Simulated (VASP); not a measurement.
OSZICAR of a VASP run on TaS₂ (space group R3m):

OSZICAR:
```
       N       E                     dE             d eps       ncg     rms          rms(c)
DAV:   1     0.130708288670E+03    0.13071E+03   -0.10553E+04  3488   0.115E+03
DAV:   2    -0.215684189439E+02   -0.15228E+03   -0.15088E+03  4453   0.298E+02
DAV:   3    -0.269441486348E+02   -0.53757E+01   -0.53355E+01  4698   0.562E+01
DAV:   4    -0.270034190654E+02   -0.59270E-01   -0.59241E-01  4573   0.640E+00
DAV:   5    -0.270045819719E+02   -0.11629E-02   -0.11623E-02  4840   0.823E-01    0.208E+01
DAV:   6    -0.257211197505E+02    0.12835E+01   -0.63864E+00  4217   0.165E+01    0.109E+01
DAV:   7    -0.255915992980E+02    0.12952E+00   -0.10022E+00  4254   0.583E+00    0.437E+00
DAV:   8    -0.255628708441E+02    0.28728E-01   -0.19183E-01  4544   0.306E+00    0.925E-01
DAV:   9    -0.255599275159E+02    0.29433E-02   -0.84896E-03  4380   0.738E-01    0.310E-01
DAV:  10    -0.255596302778E+02    0.29724E-03   -0.32947E-03  4558   0.393E-01    0.596E-02
DAV:  11    -0.255596327199E+02   -0.24421E-05   -0.26192E-04  4117   0.110E-01    0.371E-02
DAV:  12    -0.255596352384E+02   -0.25185E-05   -0.66089E-05  4601   0.629E-02    0.197E-02
DAV:  13    -0.255596314386E+02    0.37998E-05   -0.19738E-05  4187   0.311E-02    0.184E-03
DAV:  14    -0.255596314732E+02   -0.34558E-07   -0.85149E-07  2664   0.738E-03
   1 F= -.25559631E+02 E0= -.25559269E+02  d E =-.255596E+02
       N       E                     dE             d eps       ncg     rms          rms(c)
DAV:   1    -0.255600962796E+02   -0.46484E-03   -0.33218E-02  3480   0.156E+00    0.158E-01
DAV:   2    -0.255597941048E+02    0.30217E-03   -0.36406E-03  4822   0.453E-01    0.883E-02
DAV:   3    -0.255597258405E+02    0.68264E-04   -0.38205E-04  4257   0.134E-01    0.458E-02
DAV:   4    -0.255596988515E+02    0.26989E-04   -0.55908E-05  4334   0.491E-02    0.215E-02
DAV:   5    -0.255596948939E+02    0.39576E-05   -0.11237E-05  4828   0.231E-02    0.804E-03
DAV:   6    -0.255596948633E+02    0.30547E-07   -0.65190E-07  2335   0.628E-03
   2 F= -.25559695E+02 E0= -.25559337E+02  d E =-.633901E-04
       N       E                     dE             d eps       ncg     rms          rms(c)
DAV:   1    -0.255598275191E+02   -0.13263E-03   -0.56654E-03  3480   0.643E-01    0.658E-02
DAV:   2    -0.255597767083E+02    0.50811E-04   -0.61284E-04  4800   0.186E-01    0.363E-02
DAV:   3    -0.255597652095E+02    0.11499E-04   -0.63501E-05  4278   0.547E-02    0.188E-02
DAV:   4    -0.255597606429E+02    0.45666E-05   -0.93576E-06  4327   0.202E-02    0.870E-03
DAV:   5    -0.255597599597E+02    0.68324E-06   -0.16571E-06  2706   0.941E-03
   3 F= -.25559760E+02 E0= -.25559400E+02  d E =-.128487E-03
```

### Question
Which electronic solver shows in the log?

### Answer
It is blocked Davidson (ALGO = Normal, or the opening steps of other solvers). The INCAR had ALGO = Normal.

### Question
Can the final energy be trusted as converged?

### Answer
The run converged. It stopped with EDIFF = 1E-6, NELM = 100, NSW = 60 and EDIFFG = -0.02 after 3 ionic steps (LDA (Ceperley-Alder, Perdew-Zunger), plane waves, VASP's LDA PAW potentials (set 64)).

The structure comes from a computed database's TaS2 entry (R3m); how it stands against other phases isn't given here. This run relaxes it. Symmetry was kept, so distortions that lower it aren't found. The start is the result of an earlier pass. The electron count is odd and the run is not spin-polarised, which forces a metal.
